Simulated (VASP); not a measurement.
Given:

```yaml
crystal:
  lattice:
    - [3.96905, 0.00000, 0.00000]
    - [0.00000, 3.96905, 0.00000]
    - [0.00000, 0.00000, 3.96905]
  atoms:
    - { symbol: Ti, position: [0.50000, 0.50000, 0.50000] }
    - { symbol: Pb, position: [0.00000, 0.00000, 0.00000] }
    - { symbol: O, position: [0.50000, 0.00000, 0.50000] }
    - { symbol: O, position: [0.00000, 0.50000, 0.50000] }
    - { symbol: O, position: [0.50000, 0.50000, 0.00000] }
```

Computed with PBE GGA, VASP's PBE PAW potentials (set 64) (plane waves; VASP). Run with 400 eV cut-off, 6×6×6 Γ-centred mesh, Gaussian smearing of 0.010 eV, potentials Ti_sv Pb_d O.

At this cut-off the stress carries a Pulay error, which pulls relaxed volumes low. Unless said otherwise, spin-orbit coupling is left out, though it shifts the bands of the heavy elements here.

Problem. Predict the energy per atom (σ→0), pressure, band gap (on the k-mesh) with the smallest direct gap where there is one.

Solution. 
The band gap (on the k-mesh) is 1.65 eV and the smallest direct gap (on the k-mesh) comes out as 1.65 eV. The energy per atom (σ→0) is -7.553 eV/atom and the pressure is -5.00 GPa.

The absolute energy has meaning only against runs of the same code, potentials and settings.

The structure comes from a computed database's TiPbO3 entry (Pm-3m); how it stands against other phases isn't given here. The cell was not relaxed at this level.
